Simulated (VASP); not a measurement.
Computed with PBE GGA, VASP's PBE PAW potentials (set 64) (plane waves; VASP 6.6.1).

VASP input:

File KPOINTS:
```
Automatic mesh
0
Gamma
5 5 5
0 0 0
```

### INCAR
```
LASPH=.TRUE.   ! aspherical one-centre terms
ALGO=VeryFast
ENCUT=400
SYSTEM=K2S
NELM=100
LWAVE=.FALSE.
EDIFF=1E-6
LREAL=.FALSE.   ! projection in real space or not
GGA=PE   ! PBE
LCHARG=.FALSE.
ISIF=2   ! forces and stress, cell fixed
PREC=Accurate
ISMEAR=0
SIGMA=0.05
```

File POSCAR:
```
K2S
1
    0.0000000000     3.7050000000     3.7050000000
    3.7050000000     0.0000000000     3.7050000000
    3.7050000000     3.7050000000     0.0000000000
K S
2 1
Direct
  0.2500000000   0.2500000000   0.2500000000
  0.7500000000   0.7500000000   0.7500000000
  0.0000000000   0.0000000000   0.0000000000
```

POTCAR, in this order: K_sv S (PBE.64 set). Program: vasp_std.

The resulting files:

OSZICAR:
```
       N       E                     dE             d eps       ncg     rms          rms(c)
RMM:   1     0.234434402283E+03    0.23443E+03   -0.75327E+03   160   0.925E+02
RMM:   2     0.737061160935E+02   -0.16073E+03   -0.21028E+03   160   0.247E+02
RMM:   3     0.152632251384E+02   -0.58443E+02   -0.64688E+02   160   0.133E+02
RMM:   4     0.626635773026E+00   -0.14637E+02   -0.16547E+02   160   0.824E+01
RMM:   5    -0.576072216525E+01   -0.63874E+01   -0.56323E+01   160   0.411E+01
RMM:   6    -0.813478850921E+01   -0.23741E+01   -0.21297E+01   160   0.271E+01
RMM:   7    -0.901852477893E+01   -0.88374E+00   -0.85643E+00   160   0.169E+01
RMM:   8    -0.948370979704E+01   -0.46519E+00   -0.45068E+00   160   0.133E+01
RMM:   9    -0.107163947352E+02   -0.12327E+01   -0.12186E+01   604   0.101E+01
RMM:  10    -0.108176010468E+02   -0.10121E+00   -0.94045E-01   617   0.359E+00
RMM:  11    -0.108467072456E+02   -0.29106E-01   -0.25784E-01   614   0.231E+00
RMM:  12    -0.108561460324E+02   -0.94388E-02   -0.81289E-02   614   0.124E+00    0.533E+00
RMM:  13    -0.948842571005E+01    0.13677E+01   -0.31047E+00   503   0.542E+00    0.506E+00
RMM:  14    -0.939090916352E+01    0.97517E-01   -0.61955E-01   500   0.265E+00    0.331E+00
RMM:  15    -0.940555065191E+01   -0.14641E-01   -0.97605E-02   486   0.171E+00    0.584E-01
RMM:  16    -0.940930702048E+01   -0.37564E-02   -0.45823E-02   528   0.849E-01    0.469E-01
RMM:  17    -0.941566481719E+01   -0.63578E-02   -0.21678E-02   483   0.651E-01    0.312E-01
RMM:  18    -0.941635748361E+01   -0.69267E-03   -0.96780E-03   589   0.374E-01    0.628E-02
RMM:  19    -0.941674303651E+01   -0.38555E-03   -0.32375E-03   597   0.226E-01    0.365E-02
RMM:  20    -0.941701624978E+01   -0.27321E-03   -0.15478E-03   556   0.189E-01    0.419E-02
RMM:  21    -0.941709297381E+01   -0.76724E-04   -0.85547E-04   554   0.126E-01    0.177E-02
RMM:  22    -0.941713775422E+01   -0.44780E-04   -0.35769E-04   566   0.833E-02    0.118E-02
RMM:  23    -0.941715563276E+01   -0.17879E-04   -0.15982E-04   564   0.588E-02    0.690E-03
RMM:  24    -0.941716371817E+01   -0.80854E-05   -0.71650E-05   562   0.430E-02    0.412E-03
RMM:  25    -0.941716902681E+01   -0.53086E-05   -0.39022E-05   523   0.310E-02    0.289E-03
RMM:  26    -0.941717137886E+01   -0.23521E-05   -0.20183E-05   478   0.223E-02    0.182E-03
RMM:  27    -0.941717269848E+01   -0.13196E-05   -0.11163E-05   421   0.169E-02    0.877E-04
RMM:  28    -0.941717353198E+01   -0.83351E-06   -0.67022E-06   378   0.131E-02
   1 F= -.94171735E+01 E0= -.94171735E+01  d E =-.682960E-12
```

OUTCAR:
```
------------------------ aborting loop because EDIFF is reached ----------------------------------------
  FORCE on cell =-STRESS in cart. coord.  units (eV):
  Direction    XX          YY          ZZ          XY          YZ          ZX
  --------------------------------------------------------------------------------------
  Total        0.2900921      0.2900921      0.2900921      0.0000000     -0.0000000      0.0000000
  in kB        4.5693226      4.5693226      4.5693226      0.0000000     -0.0000000      0.0000000
  external PRESSURE =       4.5693226 kB  Pullay stress =       0.0000000 kB
  volume of cell :      101.72
      direct lattice vectors                 reciprocal lattice vectors
     0.000000000  3.705000000  3.705000000    -0.134952767  0.134952767  0.134952767
     3.705000000  0.000000000  3.705000000     0.134952767 -0.134952767  0.134952767
     3.705000000  3.705000000  0.000000000     0.134952767  0.134952767 -0.134952767
  FREE ENERGIE OF THE ION-ELECTRON SYSTEM (eV)
  ---------------------------------------------------
  free  energy   TOTEN  =        -9.4171735320 eV

  energy  without entropy=       -9.4171735320  energy(sigma->0) =       -9.41717353
```
(Selected blocks of OUTCAR.)

The compound is K2S in the antifluorite structure. The cell was not relaxed at this level. The run is one of a series of settings (ALGO = VeryFast against the base run), some of them coarse on purpose.
